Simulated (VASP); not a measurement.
# TaCo3 (P-4m2) in VASP: further runs, part 2 of 2

VASP 6.6.1.

## 3. Single point, PBE, collinear spin, ferrimagnetic start

This run uses another cell than the first one, of 14.31 Å³/atom.

INCAR

```
SYSTEM = TaCo3
PREC = Accurate ; ENCUT = 600
EDIFF = 1E-6 ; ISMEAR = 0
SIGMA = 0.1 ; LREAL = .False.
LASPH = .True. ; NELM = 200
ALGO = Normal ; ISIF = 2
LWAVE = .False. ; LCHARG = .False.
ISPIN = 2 ; MAGMOM = 0 -3 3 3
LORBIT = 11 ; LMAXMIX = 4
GGA = PE ; NBANDS = 31
GGA_COMPAT = .False.
```

KPOINTS

```
regular mesh
0
Gamma
  6 6 4
  0 0 0
```

POSCAR

```
TaCo3
1.0
    2.5723488016      0.0000000000      0.0000000000
    0.0000000000      2.5723478676      0.0000000000
    0.0000000000      0.0000000000      8.6485459980
Ta Co
1 3
Direct
    0.0000000000      0.0000000000      0.5000004924
    0.0000000000      0.5000000000      0.2303830464
    0.5000000000      0.0000000000      0.7696168949
    0.0000000000      0.0000000000     -0.0000004337
```

Potentials or basis: VASP PAW PBE potentials, release 64 (Ta_pv, Co).

Started as:

```sh
> cat potpaw_PBE.64/Ta_pv/POTCAR potpaw_PBE.64/Co/POTCAR > POTCAR
> mpirun -np 1 vasp_std > vasp.out
```

OUTCAR:

```text
SYSTEM = TaCo3
   PREC = Accurate
   ENCUT = 600
   EDIFF = 1E-6
   ISMEAR = 0
   LREAL = .False.
   LASPH = .True.
   NELM = 200
   ISIF = 2
   ISPIN = 2
   LORBIT = 11
   GGA = PE

 ion  position               nearest neighbor table
   1  0.000  0.000  0.500-   3 2.66   3 2.66   2 2.66   2 2.66
   2  0.000  0.500  0.230-   4 2.37   4 2.37   1 2.66   1 2.66
   3  0.500  0.000  0.770-   4 2.37   4 2.37   1 2.66   1 2.66
   4  0.000  0.000  1.000-   3 2.37   3 2.37   2 2.37   2 2.37

  LATTYP: Found a simple tetragonal cell.
 ALAT       =     2.5723488016
 C/A-ratio  =     3.3621202508

  Lattice vectors:

 A1 = (   2.5723488016,   0.0000000000,   0.0000000000)
 A2 = (   0.0000000000,   2.5723478676,   0.0000000000)
 A3 = (   0.0000000000,   0.0000000000,   8.6485459980)

Analysis of symmetry for initial positions (statically):
=====================================================================
 Subroutine PRICEL returns:
 Original cell was already a primitive cell.

 Routine SETGRP: Setting up the symmetry group for a
 simple tetragonal supercell.

 Subroutine GETGRP returns: Found  8 space group operations
 (whereof  8 operations were pure point group operations)
 out of a pool of 16 trial point group operations.

The static configuration has the point symmetry D_2d.

Analysis of symmetry for dynamics (positions and initial velocities):
=====================================================================
 Subroutine PRICEL returns:
 Original cell was already a primitive cell.

 Routine SETGRP: Setting up the symmetry group for a
 simple tetragonal supercell.

 Subroutine GETGRP returns: Found  8 space group operations
 (whereof  8 operations were pure point group operations)
 out of a pool of 16 trial point group operations.

The dynamic configuration has the point symmetry D_2d.

Analysis of structural, dynamic, and magnetic symmetry:
=====================================================================
 Subroutine PRICEL returns:
 Original cell was already a primitive cell.

 Routine SETGRP: Setting up the symmetry group for a
 simple tetragonal supercell.

 Subroutine GETGRP returns: Found  4 space group operations
 (whereof  4 operations were pure point group operations)
 out of a pool of 16 trial point group operations.

The overall configuration has the point symmetry C_2v.

 Subroutine INISYM returns: Found  4 space group operations
 (whereof  4 operations are pure point group operations),
 and found     1 'primitive' translations

----------------------------------------------------------------------------------------

                                     Primitive cell

  volume of cell :      57.2272

  direct lattice vectors                    reciprocal lattice vectors
     2.572348802  0.000000000  0.000000000     0.388749768  0.000000000  0.000000000
     0.000000000  2.572347868  0.000000000     0.000000000  0.388749909  0.000000000
     0.000000000  0.000000000  8.648545998     0.000000000  0.000000000  0.115626372

  length of vectors
     2.572348802  2.572347868  8.648545998     0.388749768  0.388749909  0.115626372

  position of ions in fractional coordinates (direct lattice)
     0.000000000  0.000000000  0.500000492
     0.000000000  0.500000000  0.230383046
     0.500000000  0.000000000  0.769616895
     0.000000000  0.000000000  0.999999566

  ion indices of the primitive-cell ions
[... 73 lines left out ...]
   LSORBIT =      F    spin-orbit coupling
   LASPH  =      T    aspherical Exc in radial PAW
   ENCUT  =  600.0 eV  44.10 Ry    6.64 a.u.   5.14  5.14 17.27*2*pi/ulx,y,z
   NELM   =    200;   NELMIN=  2; NELMDL= -5     # of ELM steps
   EDIFF  = 0.1E-05   stopping-criterion for ELM
   LREAL  =      F    real-space projection
   EDIFFG = 0.1E-04   stopping-criterion for IOM
   NSW    =      0    number of steps for IOM
   IBRION =     -1    ionic relax: 0-MD 1-quasi-New 2-CG
   NFREE  =      0    steps in history (QN), initial steepest desc. (CG)
   ISIF   =      2    stress and relaxation
   ISYM   =      2    0-nonsym 1-usesym 2-fastsym
   POTIM  = 0.5000    time-step for ionic-motion
   TEBEG  =    0.0;   TEEND  =   0.0 temperature during run
   PSTRESS=    0.0 pullay stress
   NELECT =      38.0000    total number of electrons
   NUPDOWN=      -1.0000    fix difference up-down
   EMIN   =  10.00;   EMAX   =-10.00  energy-range for DOS
   EFERMI =   0.00;   METHOD = LEGACY
   ISMEAR =     0;   SIGMA  =   0.10  broadening in eV -4-tet -1-fermi 0-gaus
   EFERMI_NEDOS =   21; number of points for ismear=-14 and -15
   IALGO  =     38    algorithm
   IMIX   =      4    mixing-type and parameters
     AMIX     =   0.40;   BMIX     =  1.00
     AMIX_MAG =   1.60;   BMIX_MAG =  1.00
  volume/ion in A,a.u.               =      14.31        96.55
  Fermi-wavevector in a.u.,A,eV,Ry     =   1.428242  2.698986 27.754189  2.039875
  Thomas-Fermi vector in A             =   2.548325
   LORBIT       =     11    0 simple, 1 ext, 2 COOP (PROOUT), +10 PAW based schemes
   GGA     = PE    functional components
   LHFCALC =     F    Hartree Fock is set to
   AEXX    =    0.0000 exact exchange contribution
   IVDW    =     0    specifies the selected vdW correction
   LEPSILON=     F    determine dielectric tensor
   LRPA    =     F    only Hartree local field effects (RPA)
 spin polarized calculation
 Gauss-broadening in eV      SIGMA  =   0.10
  energy-cutoff  :      600.00
  volume of cell :       57.23
 maximum number of plane-waves:      1936
 NGX is ok and might be reduce to    24
   NGX = 11   NGY = 11   NGZ = 35

 number of electron      37.9999998 magnetization       1.7379522

 Free energy of the ion-electron system (eV)
  ---------------------------------------------------
  ext. energy  EPLUGINS =         0.00000000
  ---------------------------------------------------
  free energy    TOTEN  =       -29.91680405 eV

  energy without entropy =      -29.88002042  energy(sigma->0) =      -29.89841224

 E-fermi :   7.2558     XC(G=0): -12.3390

 val. band max:        7.2553424601   @ k =   0.5000   0.0000   0.0000
 cond. band min:       7.2642333217   @ k =   0.1667   0.0000   0.0000
 fundamental gap:      0.0088908616
 Fermi energy:         7.2558182633

 spin component 1

 k-point     1 :       0.0000    0.0000    0.0000
  band No.  band energies     occupation
      1     -26.8191      1.00000
      2     -25.7425      1.00000
      3     -25.7331      1.00000
      4      -0.6818      1.00000
      5       1.1999      1.00000
      6       1.7874      1.00000
[... 805 lines left out ...]
     30      18.6658      0.00000
     31      19.5574      0.00000

 [... further k-points ...]

 spin component 2

 k-point     1 :       0.0000    0.0000    0.0000
  band No.  band energies     occupation
      1     -26.8579      1.00000
      2     -25.7618      1.00000
      3     -25.7504      1.00000
      4      -0.6811      1.00000
      5       1.2431      1.00000
      6       1.7734      1.00000
[... 805 lines left out ...]
     30      18.8275      0.00000
     31      19.6522      0.00000

 [... further k-points ...]
[... 5 lines left out ...]
  --------------------------------------------------------------------------------------
  -------------------------------------------------------------------------------------
  Total       -0.8997377      0.0956559     -0.7643956      0.0000000      0.0000000      0.0000000
  in kB      -25.1897482      2.6780566    -21.4006071      0.0000000      0.0000000      0.0000000
  external PRESSURE =     -14.6374329 kB  Pullay stress =       0.0000000 kB

 VOLUME and BASIS-vectors are now :
 -----------------------------------------------------------------------------
  energy-cutoff  :      600.00
  volume of cell :       57.23
      direct lattice vectors                 reciprocal lattice vectors
     2.572348802  0.000000000  0.000000000     0.388749768  0.000000000  0.000000000
     0.000000000  2.572347868  0.000000000     0.000000000  0.388749909  0.000000000
     0.000000000  0.000000000  8.648545998     0.000000000  0.000000000  0.115626372

 POSITION                                       TOTAL-FORCE (eV/Angst)
 -----------------------------------------------------------------------------------
      0.00000      0.00000      4.32428         0.000000      0.000000     -0.073671
      0.00000      1.28617      1.99248         0.000000      0.000000      0.571020
      1.28617      0.00000      6.65607         0.000000      0.000000      0.147545
      0.00000      0.00000      8.64854         0.000000      0.000000     -0.644894
 -----------------------------------------------------------------------------------
    total drift:                                0.000000      0.000000      0.000117

  FREE ENERGIE OF THE ION-ELECTRON SYSTEM (eV)
  ---------------------------------------------------
  free  energy   TOTEN  =       -29.9168040539 eV

  energy  without entropy=      -29.8800204171  energy(sigma->0) =      -29.89841224

 total charge

# of ion       s       p       d       tot
------------------------------------------
    1        0.433   6.143   2.592   9.168
    2        0.460   0.397   7.256   8.113
    3        0.464   0.397   7.245   8.106
    4        0.462   0.382   7.255   8.099
--------------------------------------------------
tot          1.819   7.319  24.347  33.485

 magnetization (x)

# of ion       s       p       d       tot
------------------------------------------
    1       -0.002  -0.001  -0.039  -0.042
    2       -0.011  -0.011  -1.185  -1.207
    3        0.003  -0.016   1.497   1.483
    4        0.003  -0.005   1.536   1.535
--------------------------------------------------
tot         -0.008  -0.033   1.810   1.769
```

OSZICAR:

```text
N       E                     dE             d eps       ncg     rms          rms(c)
DAV:   1     0.306861005803E+03    0.30686E+03   -0.18507E+04  5968   0.161E+03
DAV:   2    -0.131286095186E+02   -0.31999E+03   -0.30255E+03  6127   0.363E+02
DAV:   3    -0.340955978514E+02   -0.20967E+02   -0.19508E+02  6926   0.110E+02
[... 24 lines left out ...]
DAV:  28    -0.299167968052E+02   -0.14847E-03   -0.61755E-04  7093   0.385E-01    0.234E-02
DAV:  29    -0.299167775904E+02    0.19215E-04   -0.17268E-04  7312   0.195E-01    0.372E-02
DAV:  30    -0.299167999744E+02   -0.22384E-04   -0.54344E-05  7423   0.105E-01    0.136E-02
DAV:  31    -0.299168020187E+02   -0.20443E-05   -0.55346E-05  8089   0.106E-01    0.913E-03
DAV:  32    -0.299168037157E+02   -0.16970E-05   -0.85596E-06  6345   0.327E-02    0.400E-03
DAV:  33    -0.299168040539E+02   -0.33824E-06   -0.19114E-06  3396   0.190E-02
   1 F= -.29916804E+02 E0= -.29898412E+02  d E =-.367836E-01  mag=     1.7378
```

stdout:

```text
POSCAR found type information on POSCAR TaCo
 POSCAR found :  2 types and       4 ions
 scaLAPACK will be used
 LDA part: xc-table for (Slater+PW92), standard interpolation
 POSCAR, INCAR and KPOINTS ok, starting setup
 FFT: planning ... GRIDC
 FFT: planning ... GRID_SOFT
 FFT: planning ... GRID
 WAVECAR not read
 entering main loop
```

Wall time 12 min (1 thread of Oxide Virtual Turin-like, shared host); peak memory 0.3 GiB.

Results:

```
Free energy                                           : -29.9168 eV
Pressure                                              : -1.5 GPa
Largest force                                         : 0.645 eV/Å
Net moment                                            : 1.74 μB per cell
Site moments                                          : Ta -0.04; Co -1.21, +1.48, +1.53 μB
Valence electrons inside the program's atomic spheres : Ta 9.17; Co 8.11, 8.10 (each value once)
```

Forces on the atoms (eV/Å):
```
Ta   0.000  0.000 -0.074
Co   0.000  0.000  0.571
Co   0.000  0.000  0.148
Co   0.000  0.000 -0.645
```

Stress tensor (GPa, compression positive):
```
-2.52  0.00  0.00
 0.00  0.27  0.00
 0.00  0.00 -2.14
```

Caveat: the k points lie up to 0.41 Å⁻¹ apart; spin-orbit coupling is left out, which moves the levels of the heavy elements.
